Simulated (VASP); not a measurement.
All values below come from PBEsol GGA, VASP's PBE PAW potentials (set 64) (plane waves; VASP 6.6.1).

The input files of a VASP run:

### INCAR
```
PREC  =  Normal
DIPOL  =  0.5 0.5 0.5
SYSTEM  =  IrO2(110) slab
GGA  =  PS   ! PBEsol
ALGO  =  Normal   ! blocked Davidson
SIGMA  =  0.1
LMAXMIX  =  6
ISMEAR  =  1   ! Methfessel-Paxton
LREAL  =  Auto   ! projection in real space or not
ENCUT  =  450   ! plane-wave cut-off (eV)
LWAVE  =  .False.
EDIFF  =  1E-6
LASPH  =  .True.   ! aspherical one-centre terms
NELMIN  =  4
IDIPOL  =  3
LDIPOL  =  .True.
NELM  =  100
LCHARG  =  .False.
LVHAR  =  .True.
LORBIT  =  11
```

KPOINTS:
```
Automatic mesh
0
Gamma
9 5 1
0 0 0
```

POSCAR:
```
IrO2(110) slab
24.4713180
  0.1292290230   0.0000000000   0.0000000000
  0.0000000000   0.2592673357   0.0000000000
  0.0000000000   0.0000000000   0.9999999977
O Ir
12 6
direct
  0.0000000000   0.5000000000   0.3216404642
  0.0000000000   0.0000000000   0.4507536184
  0.5000000000   0.8100613193   0.3672127085
  0.5000000000   0.1899386807   0.3672127085
  0.0000000000   0.5000000000   0.4199625386
  0.0000000000   0.5000000000   0.5800374614
  0.5000000000   0.3088640378   0.5000000000
  0.5000000000   0.6911359622   0.5000000000
  0.0000000000   0.0000000000   0.5492463816
  0.5000000000   0.8100613193   0.6327872915
  0.5000000000   0.1899386807   0.6327872915
  0.0000000000   0.5000000000   0.6783595358
  0.0000000000   0.0000000000   0.3721781735
  0.5000000000   0.5000000000   0.3693012586
  0.0000000000   0.5000000000   0.5000000000
  0.5000000000   0.0000000000   0.5000000000
  0.0000000000   0.0000000000   0.6278218265
  0.5000000000   0.5000000000   0.6306987414
```

POTCAR, in this order: O Ir (PBE.64 set). Program: vasp_std. Read from the step before: WAVECAR.

The run wrote:

File OUTCAR:
```
 ion  position               nearest neighbor table
   1  0.000  0.500  0.322-  14 1.96  14 1.96
   2  0.000  0.000  0.451-  13 1.92  16 1.99  16 1.99
   3  0.500  0.810  0.367-  14 1.97  13 1.99  13 1.99
   4  0.500  0.190  0.367-  14 1.97  13 1.99  13 1.99
   5  0.000  0.500  0.420-  15 1.96  14 2.01  14 2.01
   6  0.000  0.500  0.580-  15 1.96  18 2.01  18 2.01
   7  0.500  0.309  0.500-  16 1.96  15 1.99  15 1.99
   8  0.500  0.691  0.500-  16 1.96  15 1.99  15 1.99
   9  0.000  0.000  0.549-  17 1.92  16 1.99  16 1.99
  10  0.500  0.810  0.633-  18 1.97  17 1.99  17 1.99
  11  0.500  0.190  0.633-  18 1.97  17 1.99  17 1.99
  12  0.000  0.500  0.678-  18 1.96  18 1.96
  13  0.000  0.000  0.372-   2 1.92   3 1.99   4 1.99   3 1.99   4 1.99
  14  0.500  0.500  0.369-   1 1.96   1 1.96   4 1.97   3 1.97   5 2.01   5 2.01
  15  0.000  0.500  0.500-   5 1.96   6 1.96   7 1.99   8 1.99   7 1.99   8 1.99
  16  0.500  0.000  0.500-   7 1.96   8 1.96   2 1.99   9 1.99   2 1.99   9 1.99
  17  0.000  0.000  0.628-   9 1.92  10 1.99  11 1.99  10 1.99  11 1.99
  18  0.500  0.500  0.631-  12 1.96  12 1.96  10 1.97  11 1.97   6 2.01   6 2.01
  LATTYP: Found a simple orthorhombic cell.
 ALAT       =     3.1624045166
 B/A-ratio  =     2.0062624457
 C/A-ratio  =     7.7381997829
 Subroutine PRICEL returns:
 Original cell was already a primitive cell.
 Subroutine GETGRP returns: Found  8 space group operations
The static configuration has the point symmetry D_2h.
The dynamic configuration has the point symmetry D_2h.
 Subroutine INISYM returns: Found  8 space group operations
 Subroutine IBZKPT returns following result:
 Found     15 irreducible k-points:

 Following reciprocal coordinates:
            Coordinates               Weight
  0.000000  0.000000  0.000000      1.000000
  0.111111  0.000000  0.000000      2.000000
  0.222222  0.000000  0.000000      2.000000
  0.333333  0.000000  0.000000      2.000000
  0.444444  0.000000  0.000000      2.000000
  0.000000  0.200000  0.000000      2.000000
  0.111111  0.200000  0.000000      4.000000
  0.222222  0.200000  0.000000      4.000000
  0.333333  0.200000  0.000000      4.000000
  0.444444  0.200000  0.000000      4.000000
  0.000000  0.400000  0.000000      2.000000
  0.111111  0.400000  0.000000      4.000000
  0.222222  0.400000  0.000000      4.000000
  0.333333  0.400000  0.000000      4.000000
  0.444444  0.400000  0.000000      4.000000
   k-points           NKPTS =     15   k-points in BZ     NKDIM =     15   number of bands    NBANDS=     75
   number of dos      NEDOS =    301   number of ions     NIONS =     18
   total plane-waves  NPLWV =  73728
   dimension x,y,z NGX =    16 NGY =   36 NGZ =  128
   dimension x,y,z NGXF=    32 NGYF=   72 NGZF=  256
   ions per type =              12   6
   PREC   = normal    normal or accurate (medium, high low for compatibility)
   ISTART =      1    job   : 0-new  1-cont  2-samecut
   ICHARG =      0    charge: 1-file 2-atom 10-const
   ISPIN  =      1    spin polarized calculation?
   LNONCOLLINEAR =      F non collinear calculations
   LSORBIT =      F    spin-orbit coupling
   INIWAV =      1    electr: 0-lowe 1-rand  2-diag
   ENCUT  =  450.0 eV  33.07 Ry    5.75 a.u.   5.47 10.97 42.33*2*pi/ulx,y,z
   NELM   =    100;   NELMIN=  4; NELMDL=  0     # of ELM steps
   EDIFF  = 0.1E-05   stopping-criterion for ELM
   LREAL  =      T    real-space projection
   NLSPLINE    = F    spline interpolate recip. space projectors
   LMAXMIX     =    6 max onsite mixed and CHGCAR
   VOSKOWN=      0    Vosko Wilk Nusair interpolation
   EDIFFG = 0.1E-04   stopping-criterion for IOM
   NSW    =      0    number of steps for IOM
   NBLOCK =      1;   KBLOCK =      1    inner block; outer block
   IBRION =     -1    ionic relax: 0-MD 1-quasi-New 2-CG
   NFREE  =      0    steps in history (QN), initial steepest desc. (CG)
   ISIF   =      2    stress and relaxation
...
```

### OSZICAR
```
       N       E                     dE             d eps       ncg     rms          rms(c)
DAV:   1    -0.132451677110E+03   -0.13245E+03   -0.78033E-04  3745   0.165E-01    0.211E-01
DAV:   2    -0.132453318150E+03   -0.16410E-02   -0.94171E-03  3817   0.543E-01    0.619E-01
DAV:   3    -0.132451395267E+03    0.19229E-02   -0.45277E-03  3892   0.387E-01    0.597E-02
DAV:   4    -0.132451427014E+03   -0.31747E-04   -0.13650E-04  3027   0.490E-02    0.255E-02
DAV:   5    -0.132451429021E+03   -0.20067E-05   -0.98026E-06  2881   0.172E-02    0.172E-02
DAV:   6    -0.132451428478E+03    0.54278E-06   -0.22206E-06  1730   0.108E-02
   1 F= -.13245143E+03 E0= -.13244767E+03  d E =-.112790E-01
```

### OUTCAR
```
------------------------ aborting loop because EDIFF is reached ----------------------------------------
  FORCE on cell =-STRESS in cart. coord.  units (eV):
  Direction    XX          YY          ZZ          XY          YZ          ZX
  --------------------------------------------------------------------------------------
  Total       -5.2324841     -4.6432375      0.0055500      0.0000000      0.0000000      0.0000000
  in kB      -17.0741289    -15.1513572      0.0181102      0.0000000      0.0000000      0.0000000
  external PRESSURE =     -10.7357920 kB  Pullay stress =       0.0000000 kB
  volume of cell :      491.00
      direct lattice vectors                 reciprocal lattice vectors
     3.162404517  0.000000000  0.000000000     0.316215081  0.000000000  0.000000000
     0.000000000  6.344613420  0.000000000     0.000000000  0.157614016  0.000000000
     0.000000000  0.000000000 24.471317944     0.000000000  0.000000000  0.040864166
 POSITION                                       TOTAL-FORCE (eV/Angst)
 -----------------------------------------------------------------------------------
      0.00000      3.17231      7.87097        -0.000000     -0.000000      0.005809
      0.00000      0.00000     11.03054         0.000000     -0.000000     -0.046363
      1.58120      5.13953      8.98618        -0.000000      0.053957     -0.001562
      1.58120      1.20509      8.98618         0.000000     -0.053957     -0.001562
      0.00000      3.17231     10.27704         0.000000     -0.000000     -0.164934
      0.00000      3.17231     14.19428         0.000000     -0.000000      0.164934
      1.58120      1.95962     12.23566         0.000000      0.016129     -0.000000
      1.58120      4.38499     12.23566         0.000000     -0.016129     -0.000000
      0.00000      0.00000     13.44078        -0.000000     -0.000000      0.046363
      1.58120      5.13953     15.48514         0.000000      0.053957      0.001562
      1.58120      1.20509     15.48514         0.000000     -0.053957      0.001562
      0.00000      3.17231     16.60035         0.000000     -0.000000     -0.005809
      0.00000      0.00000      9.10769        -0.000000     -0.000000     -0.177940
      1.58120      3.17231      9.03729         0.000000     -0.000000     -0.042113
      0.00000      3.17231     12.23566         0.000000     -0.000000     -0.000000
      1.58120      0.00000     12.23566         0.000000     -0.000000     -0.000000
      0.00000      0.00000     15.36363         0.000000      0.000000      0.177940
      1.58120      3.17231     15.43403         0.000000      0.000000      0.042113
 -----------------------------------------------------------------------------------
    total drift:                                0.000000      0.000000      0.000000
  FREE ENERGIE OF THE ION-ELECTRON SYSTEM (eV)
  ---------------------------------------------------
  free  energy   TOTEN  =      -132.4514284783 eV

  energy  without entropy=     -132.4401494626  energy(sigma->0) =     -132.44766881

 total charge

# of ion       s       p       d       tot
------------------------------------------
    1        1.590   3.322   0.000   4.911
    2        1.564   3.428   0.000   4.992
    3        1.560   3.430   0.000   4.990
    4        1.560   3.430   0.000   4.990
    5        1.563   3.439   0.000   5.001
    6        1.563   3.439   0.000   5.001
    7        1.558   3.444   0.000   5.002
    8        1.558   3.444   0.000   5.002
    9        1.564   3.428   0.000   4.992
   10        1.560   3.430   0.000   4.990
   11        1.560   3.430   0.000   4.990
   12        1.590   3.322   0.000   4.911
   13        0.595   0.705   6.962   8.262
   14        0.650   0.862   6.822   8.334
   15        0.633   0.848   6.882   8.363
   16        0.618   0.833   6.952   8.403
   17        0.595   0.705   6.962   8.262
   18        0.650   0.862   6.822   8.334
--------------------------------------------------
tot         22.532  45.798  41.402 109.731
```
(Selected blocks of OUTCAR.)

This is a static run at fixed positions (NSW = 0): the electronic loop converged, but forces of up to 0.18 eV/Å remain, so the slab is not fully relaxed at these settings.  At this cut-off the stress carries a Pulay error, which pulls relaxed volumes low.

The cell is a thin slab with vacuum, built from IrO2 (rutile): (110) face.
